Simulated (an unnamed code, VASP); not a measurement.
**Hf2CS2 (Hf2CS2 MXene, 1 layer) in two plane-wave programs**

Aim: how closely do two programs agree when they are given the same cell, functional and k mesh? The structure shown is the start of the unnamed-code relaxation below; VASP solves that cell, so the two are compared at the walk's first step.

Method: plane waves, with VASP 6.6.1 beside it; PBE, in the unnamed code.

## Step 1: The structure

The cell holds 5 atoms: 2 S, 2 Hf and 1 C. Cell: a = 3.289 Å, b = 3.289 Å, c = 28.220 Å, α = 90.0°, β = 90.0°, γ = 120.0°. Vacuum lies along c.

## Step 2: unnamed code: relaxation, PBE

The unnamed code runs on its default PAW (the set named soft_2) files.

The two programs are compared at the cell with which this relaxation starts, whose forces are those of its first step.

input.yaml

```yaml
crystal:
  lattice:
    - [3.289, 0.0, 0.0]
    - [-1.6445, 2.848357553, 0.0]
    - [0.0, 0.0, 28.2202985305]
  atoms:
    - { symbol: S, position: [0.3333333333, 0.6666666667, 0.3897903485] }
    - { symbol: Hf, position: [0.6666666667, 0.3333333333, 0.4540135349] }
    - { symbol: C, position: [0.0, 0.0, 0.5] }
    - { symbol: Hf, position: [0.3333333333, 0.6666666667, 0.5459864651] }
    - { symbol: S, position: [0.6666666667, 0.3333333333, 0.6102096515] }
kpoints:
  mp_grid: { grid: [12, 12, 1] }
hamiltonian:
  xc: pbe
scf:
  occupations: { method: fermi_dirac, width: 0.05 }
  convergence: { dr2_threshold: 1.0e-08 }
efield:
  axis: 3
  dipole_correction: true
  ramp_position: 0.97
  ramp_width: 0.04
relax:
  f_tol: 0.01
  cell: { fix: [c, alpha, beta] }
output:
  write_potential: true
  write_density: true
  volumetric_format: npy
```

Started as:

```bash
> dft run input.yaml --threads 4 --pin off --max-ram 8192MiB --backend cpu --events-out ev --progress --plain --runs-dir out
```

Numbers of over 12 decimals in the logs are rounded to 6 here.

Log:

```text
Warning: relax.cell: scf.convergence.dr2_threshold = 1e-8 eV is looser than the 5e-10 eV advised for a relaxation that steers and ends on the stress (1e-10 eV for each atom of the cell: 5). What an SCF threshold leaves in a stress goes as its square root, and in the free energy as the threshold itself, and one threshold admits the most on a small cell: [figures from the program's tests cut] Set scf.convergence.dr2_threshold to 5e-10 eV or tighter. The threshold is an SCF's pass mark: one that does not reach it within its budget of iterations ends unconverged, or closes short of it on a stop that the run arms, and scf.convergence.dr2_threshold's page says what that costs each kind of run
Engine: dft, aarch64-unknown-linux-gnu
Pseudopotentials: kind: paw
Pseudopotential: S, paw, valence charge 6, recommended cutoff 420 eV (normal), S.paw
Pseudopotential: Hf, paw, valence charge 26, recommended cutoff 420 eV (normal), Hf.paw
Pseudopotential: C, paw, valence charge 4, recommended cutoff 420 eV (normal), C.paw
Functional definition: PBE
  parameter kappa = 0.804
  parameter beta = 0.066725
  exchange = pbe_x(kappa = kappa, mu = beta*pi^2/3)
  correlation = pbe_c(beta = beta)
Crystal: 5 atoms, lattice volume = 264.375 Å³
Basis set: ecut = 420 eV, 5243 PW (Γ), exchange–correlation on 48×48×384 points (8 copies of the dense FFT grid, shifted against one another)
Bands: 41, of which v1, the nominal top of the filled ones, is band 34 counted from 1 (33 counted from 0)
Symmetry: 6 space group operations
k-points: 19 of 144 (time reversal used)
Non-local potential: S, projectors of the file, l = 0: 2, l = 1: 2, l = 2: 2
Non-local potential: Hf, projectors of the file, l = 0: 3, l = 1: 2, l = 2: 2, l = 3: 3
Non-local potential: C, projectors of the file, l = 0: 2, l = 1: 2, l = 2: 1
PAW form: soft (Blöchl's): semilocal exchange-correlation on the pseudo side does not see the compensation charge
PAW one-centre angular grid: S, 110 points (default); XC on 64 Gauss nodes
PAW one-centre angular grid: Hf, 590 points (default); XC on 64 Gauss nodes
PAW one-centre angular grid: C, 110 points (default); XC on 64 Gauss nodes
Initial density: superposition of atomic densities (neutral atoms: chi_scale 0, normalization atom), corrected by the library's trained network
Initial wavefunctions: pseudopotential atomic-orbital guess
Functional: x = pbe(κ = 0.804, μ = 0.219515), c = pbe(β = 0.066725)
SCF iter   1: F=—  HF=-33503.230243 eV  |F-HF|=—  |Δ(HF+E_count)|=         —  Δρ=2.39e-3  dr2=4.65e-2  ethr=1.77e-3  p=-0.000 e·Å  D=-9.02e-8 V/Å  ΔV_dip=0.00 eV  dr2_dipole=4.52e-8  V_vac-E_F(+/−)=6.03/6.03 eV  ⟨swp⟩=8.4  Hψ=3536  notcnv=0  defer=4
efield: sawtooth ramp at fractional position 0.9700 (set: `efield.ramp_position`, or a place that a band, a saddle search or an elastic batch's reference lends), width 0.0400; the density the first Hamiltonian is built on has a dipole p = -0.000 e·Å; the dipole correction subtracts the counter field D = -9.02e-8 V/Å, which shifts the + side's vacuum level by +0.00 eV against the − side's; the planar-averaged density in the ramp window peaks in size at 1.1e-6 e/Å³
preconditioner: auto → LDOS  [insulator: Δε(μ)=0.166 eV  Ē_g=16.152 eV  σ=0.050 eV  W_gap=0.51  n_scr=18 (ndim 8)  ℏωp=18.3 eV  f_vac=0.667  D(μ)=2.20/eV (n_scr^D=10)  ε∞_Penn≈2.3  β→1.0]
SCF iter   2: F=—  HF=-33503.233682 eV  |F-HF|=—  |Δ(HF+E_count)|=   3.44e-3  Δρ=1.70e-3  dr2=9.21e-3  ethr=6.84e-5  p=0.000 e·Å  D=6.16e-6 V/Å  ΔV_dip=-0.00 eV  dr2_dipole=6.70e-8  V_vac-E_F(+/−)=6.11/6.11 eV  ⟨swp⟩=2.8  Hψ=1697  notcnv=0  defer=29
SCF iter   3: F=—  HF=-33503.231998 eV  |F-HF|=—  |Δ(HF+E_count)|=   1.68e-3  Δρ=6.08e-4  dr2=1.92e-3  ethr=1.35e-5  p=0.000 e·Å  D=2.85e-6 V/Å  ΔV_dip=-0.00 eV  dr2_dipole=1.03e-8  V_vac-E_F(+/−)=6.14/6.14 eV  ⟨swp⟩=2.2  Hψ=1468  notcnv=0  defer=29
SCF iter   4: F=—  HF=-33503.231582 eV  |F-HF|=—  |Δ(HF+E_count)|=   4.16e-4  Δρ=1.54e-4  dr2=1.29e-4  ethr=2.83e-6  p=0.000 e·Å  D=1.55e-6 V/Å  ΔV_dip=-0.00 eV  dr2_dipole=1.33e-9  V_vac-E_F(+/−)=6.12/6.12 eV  ⟨swp⟩=2.9  Hψ=1745  notcnv=0  defer=29
SCF iter   5: F=—  HF=-33503.231579 eV  |F-HF|=—  |Δ(HF+E_count)|=   2.98e-6  Δρ=3.70e-5  dr2=3.79e-6  ethr=1.90e-7  p=0.000 e·Å  D=3.51e-7 V/Å  ΔV_dip=-0.00 eV  dr2_dipole=7.34e-11  V_vac-E_F(+/−)=6.13/6.13 eV  ⟨swp⟩=2.0  Hψ=1333  notcnv=0  defer=29
SCF iter   6: F=—  HF=-33503.231613 eV  |F-HF|=—  |Δ(HF+E_count)|=   3.43e-5  Δρ=1.53e-5  dr2=4.87e-7  ethr=5.58e-9  p=0.000 e·Å  D=2.30e-7 V/Å  ΔV_dip=-0.00 eV  dr2_dipole=1.91e-12  V_vac-E_F(+/−)=6.13/6.13 eV  ⟨swp⟩=2.4  Hψ=1517  notcnv=0  defer=29
[...]
efield: sawtooth ramp at fractional position 0.9700 (set: `efield.ramp_position`, or a place that a band, a saddle search or an elastic batch's reference lends), width 0.0400; the density the first Hamiltonian is built on has a dipole p = 0.000 e·Å; the dipole correction subtracts the counter field D = 2.23e-7 V/Å, which shifts the + side's vacuum level by -0.00 eV against the − side's; the planar-averaged density in the ramp window peaks in size at 8.5e-8 e/Å³
preconditioner: auto → LDOS  [insulator: Δε(μ)=0.218 eV  Ē_g=16.246 eV  σ=0.050 eV  W_gap=0.75  n_scr=36 (ndim 8)  ℏωp=17.5 eV  f_vac=0.686  D(μ)=0.51/eV (n_scr^D=4)  ε∞_Penn≈2.2  β→1.0]
SCF iter   2: F=—  HF=-33503.881838 eV  |F-HF|=—  |Δ(HF+E_count)|=   3.12e-5  Δρ=9.43e-5  dr2=3.45e-5  ethr=1.58e-8  p=0.000 e·Å  D=1.42e-7 V/Å  ΔV_dip=-0.00 eV  dr2_dipole=1.55e-11  V_vac-E_F(+/−)=6.21/6.21 eV  ⟨swp⟩=3.0  Hψ=1899  notcnv=0
SCF iter   3: F=—  HF=-33503.881810 eV  |F-HF|=—  |Δ(HF+E_count)|=   2.81e-5  Δρ=2.82e-5  dr2=3.92e-6  ethr=1.58e-8  p=-0.000 e·Å  D=-1.49e-8 V/Å  ΔV_dip=0.00 eV  dr2_dipole=3.23e-14  V_vac-E_F(+/−)=6.21/6.21 eV  ⟨swp⟩=3.0  Hψ=1792  notcnv=0
SCF iter   4: F=—  HF=-33503.881816 eV  |F-HF|=—  |Δ(HF+E_count)|=   6.55e-6  Δρ=8.08e-6  dr2=2.38e-7  ethr=5.76e-9  p=0.000 e·Å  D=3.36e-8 V/Å  ΔV_dip=-0.00 eV  dr2_dipole=4.07e-13  V_vac-E_F(+/−)=6.21/6.21 eV  ⟨swp⟩=2.5  Hψ=1215  notcnv=0
SCF iter   5: F=-33503.881816 eV  HF=-33503.881816 eV  |F-HF|=4.77e-9  |Δ(HF+E_count)|=   9.97e-8  Δρ=1.40e-6  dr2=6.46e-9  ethr=1.47e-11  p=0.000 e·Å  D=9.99e-8 V/Å  ΔV_dip=-0.00 eV  dr2_dipole=2.13e-15  V_vac-E_F(+/−)=6.21/6.21 eV  ⟨swp⟩=10.7  Hψ=7102  notcnv=0
SCF 7 converged in 5 iterations: F = -33503.881816 eV  dr2 = 6.46e-9
relax step   7: F+E_penalty+E_count = -33503.88181615 eV  Δ(F+E_penalty+E_count) = -6.002e-3 eV  max|allowed force component| = 1.254e-3 eV/Å  Δτ_max = 0.0000 Å  P = +0.013 GPa  Ω = 288.803 Å³  fix = [c, alpha, beta]  reactions: c -0.005 GPa  stress off target by 2.23e-2 GPa on what of the cell is left free  SCF on the basis re-selected at this cell (its energy is not comparable with the rows above)  (5 SCF iters)
basis re-selected at this cell: Δ(F+E_penalty+E_count) = -6.002e-3 eV, ΔP = +0.018 GPa vs the last step (what re-selecting the basis moved, of the pressure what is left beyond the Pulay correction that the steps carried, after the strain that the cell walked since its last selection, with what the two solves' SCF thresholds leave and, on support functions, any second-order correction that the steps lacked; it is no m [...]
WARN: The output density's exchange-correlation potential varies sharply where the density is thin. Do not read a vacuum level from v_tot or v_xc, or from such a field of the output density. On a cell that repeats whose density bears no net charge and no dipole along the vacuum's axis use v_es (v_loc + v_h of the components); under efield.dipole_correction with no amplitude use v_es + v_field, which holds any externa [...]
SCF converged after 5 iterations
Free energy (F): -33503.881816 eV
Harris-Foulkes:  -33503.881816 eV  (|F-HF|=4.77e-9)
Internal energy: -33503.877048 eV  (E = F + TS)
E sigma→0 (E₀):  -33503.879432 eV
Entropy (-TS):   -0.004768 eV (-0.954 meV/atom)
Fermi energy:    -0.385779 eV
Dipole field:    D = 0.000000 V/Å  (p = 0.000000 e·Å, saw-weighted, corrected)
Work function:   Φ+ = 6.2061 eV   Φ− = 6.2061 eV
Levels:          The Fermi level and band energies are counted from a zero that moves with the ramp; work functions are not
--- Per-component energies (eV) ---
  E_band       = -1067.747902
  E_kinetic    = 1143.988139
  E_local      = -130615.267884  (includes V_loc(G=0)·N_el)
  E_nonlocal   = -2404.068665
  E_hartree    = 64371.252545
  E_xc         = -842.361032
  E_vxc        = -766.872923  (∫ρ·V_xc dr)
  E_paw        = -15153.785515  (= ΣΔE_a)
  E_vpaw       = 2831.985959  (= ΣTr[D̂ρ^β])
  E_aug_tail   = 0.000007  (compensation charges beyond the density's cutoff)
  E_efield     = 0.000000  (sawtooth field / dipole correction)
  E_vefield    = -0.000003  (∫n·V_field dr)
  E_ewald      = 49996.365358
  E_smearing   = -0.004768  (= −TS)
  E_closure    = 0.000000  (closes the sum)
  Σ components = -33503.881816   (vs F -33503.881816, Δ=0.00e0)
--- Forces (eV/Å), atoms counted from 1 ---
  atom   1  S      0.00000000     0.00000000     0.00125344
  atom   2  Hf     0.00000000    -0.00000000     0.00065452
  atom   3  C      0.00000000     0.00000000    -0.00000008
  atom   4  Hf     0.00000000     0.00000000    -0.00065471
  atom   5  S      0.00000000    -0.00000000    -0.00125357
  max |Σ_I F_I| component: 3.93e-7 eV/Å
--- Stress (GPa, compression-positive) ---
        0.022325      -0.000000      -0.000000
       -0.000000       0.022325      -0.000000
        0.000000      -0.000000      -0.004910
  P = ⅓ Tr σ = 0.0132 GPa (0.132 kbar)
--- Band table (eV; the first three rows and the last of 19) ---
  k-point 0: bands = [... 30 lower, -1.6181, -0.8958, 0.1134, 0.1134, 1.2661, 1.2661, 1.5771, 3.0780, ... 3 higher]
  k-point 1: bands = [... 30 lower, -1.6265, -0.7047, -0.6052, -0.2379, 1.1755, 1.6114, 1.8696, 3.0233, ... 3 higher]
  k-point 2: bands = [... 30 lower, -1.8498, -1.6832, -0.7460, -0.7279, 0.6943, 2.1144, 2.3752, 2.9564, ... 3 higher]
  k-point 18: bands = [... 30 lower, -2.7719, -2.4518, -2.4203, -2.4203, 2.5437, 2.5437, 2.6236, 4.3056, ... 3 higher]
--- Relaxed structure (6 steps of the walk, 4 accepted, 1 SCFs on fresh bases) ---
  F+E_penalty+E_count = -33503.88181615 eV   max|allowed force component| = 1.254e-3 eV/Å   (the final SCF, on the basis selected at the relaxed cell)
  cell:  # Å, volume = 288.8029 Å³
    - [3.437595, 1.0998208724140476e-17, 0]
    - [-1.718797, 2.977044, 0]
    - [0, 0, 28.2202985305]
  atoms:
    - { symbol: S, position: [0.333333, 0.666667, 0.398024] }
    - { symbol: Hf, position: [0.666667, 0.333333, 0.453102] }
    - { symbol: C, position: [0, 0, 0.500000] }
    - { symbol: Hf, position: [0.333333, 0.666667, 0.546898] }
    - { symbol: S, position: [0.666667, 0.333333, 0.601976] }
```

Run time: 30 s. Hardware: 4 threads of Arm Neoverse V2, shared host; peak memory 0.67 GiB.

Reading the cycles: dr2 is the Hartree energy of the density residual (eV), the measure of convergence; HF is the Harris–Foulkes estimate of the energy, which meets the free energy F at convergence.

## Step 3: VASP: single point, PBE, start cell

The same cell, functional, mesh and smearing now go to VASP, with its own data sets.

Lines of VASP's logs that name or quote its potential files are left out.

INCAR

```
SYSTEM = Hf2CS2
PREC = Accurate
ENCUT = 520
EDIFF = 1E-06
NELM = 120
ISMEAR = -1
SIGMA = 0.05
LREAL = .FALSE.
ALGO = Normal
GGA = PE
NBANDS = 24
LASPH = .TRUE.
LORBIT = 11
LWAVE = .FALSE.
LCHARG = .FALSE.
ISIF = 2
LDIPOL = .TRUE.
IDIPOL = 3
DIPOL = 0.5 0.5 0.5
LVHAR = .TRUE.
GGA_COMPAT = .FALSE.
NELMDL = -8
KPAR = 2
```

POSCAR

```
Hf2CS2
1.0
    3.2890000000      0.0000000000      0.0000000000
   -1.6445000000      2.8483580000      0.0000000000
    0.0000000000      0.0000000000     28.2202990000
S Hf C
2 2 1
Direct
    0.3333332748      0.6666665496      0.3897903421
    0.6666667252      0.3333334504      0.6102096579
    0.6666667252      0.3333334504      0.4540135099
    0.3333332748      0.6666665496      0.5459864546
    0.0000000000      0.0000000000      0.4999999823
```

KPOINTS

```
Automatic mesh
0
Gamma
12 12 1
0 0 0
```

The projector-augmented-wave data sets are S, Hf_pv and C (PBE family, release 64).

Started as:

```bash
> mpirun -np 2 vasp_std
```

Log:

```text
[banner, memory and clock lines left out]
running    2 mpi-ranks, on    1 nodes
 distrk:  each k-point on    1 cores,    2 groups
 distr:  one band on    1 cores,    1 groups

 POSCAR found type information on POSCAR S HfC
 POSCAR found :  3 types and       5 ions
 LDA part: xc-table for (Slater+PW92), standard interpolation
 POSCAR, INCAR and KPOINTS ok, starting setup
 FFT: planning ... GRIDC
 FFT: planning ... GRID_SOFT
 FFT: planning ... GRID
 WAVECAR not read
 entering main loop
       N       E                     dE             d eps       ncg     rms          rms(c)
DAV:   1     0.203927135471E+03    0.20393E+03   -0.17434E+04  1144   0.119E+03
DAV:   2    -0.256090824891E+02   -0.22954E+03   -0.22463E+03  1216   0.254E+02
DAV:   3    -0.469666721645E+02   -0.21358E+02   -0.21060E+02  1200   0.693E+01
DAV:   4    -0.476139139622E+02   -0.64724E+00   -0.64451E+00  1320   0.134E+01
DAV:   5    -0.476302129004E+02   -0.16299E-01   -0.16294E-01  1184   0.196E+00
DAV:   6    -0.476311037141E+02   -0.89081E-03   -0.89063E-03  1336   0.439E-01
DAV:   7    -0.476311449157E+02   -0.41202E-04   -0.41201E-04  1232   0.832E-02
DAV:   8    -0.476311470566E+02   -0.21409E-05   -0.21406E-05  1200   0.184E-02    0.776E+01
DAV:   9    -0.429840376927E+02    0.46471E+01   -0.21698E+01  1064   0.198E+01    0.557E+01
DAV:  10    -0.429589114656E+02    0.25126E-01   -0.31393E+00  1144   0.958E+00    0.700E+00
DAV:  11    -0.428621236536E+02    0.96788E-01   -0.55645E-01  1192   0.354E+00    0.250E+00
DAV:  12    -0.428536576086E+02    0.84660E-02   -0.70957E-02  1168   0.139E+00    0.105E+00
DAV:  13    -0.428523656599E+02    0.12919E-02   -0.16417E-02  1240   0.745E-01    0.453E-01
DAV:  14    -0.428519333526E+02    0.43231E-03   -0.48419E-03  1176   0.350E-01    0.361E-01
[...]
DAV:  21    -0.428522285192E+02   -0.42004E-04   -0.35108E-06   944   0.525E-03    0.609E-03
DAV:  22    -0.428522720175E+02   -0.43498E-04   -0.17991E-06   944   0.486E-03    0.799E-03
DAV:  23    -0.428522902422E+02   -0.18225E-04   -0.40723E-07   816   0.261E-03    0.158E-03
DAV:  24    -0.428523031513E+02   -0.12909E-04   -0.43811E-07   848   0.187E-03    0.163E-03
DAV:  25    -0.428523073860E+02   -0.42346E-05   -0.91230E-08   784   0.917E-04    0.796E-04
DAV:  26    -0.428523087326E+02   -0.13467E-05   -0.33796E-08   800   0.522E-04    0.206E-04
DAV:  27    -0.428523100540E+02   -0.13214E-05   -0.48253E-08   792   0.464E-04    0.436E-04
DAV:  28    -0.428523102237E+02   -0.16962E-06   -0.93233E-09   712   0.233E-04
   1 F= -.42852310E+02 E0= -.42843367E+02  d E =-.178872E-01
```

(Continued in part 2 of 2.)

[Lines on the potential files, build, host, timing and source positions are cut from VASP's logs without a mark.]

[Logs are printed without paths, hosts, clocks, repeated set-up lines and the standing remarks that a program may print on its own settings, such as how far it seeks lower states.]

[Hosts, paths, dates, database ids (printed as entryN), source tags and the programs' standing remarks are cut or masked in the printed files.]

[VASP runs that did not converge can be left out without a line of their own.]
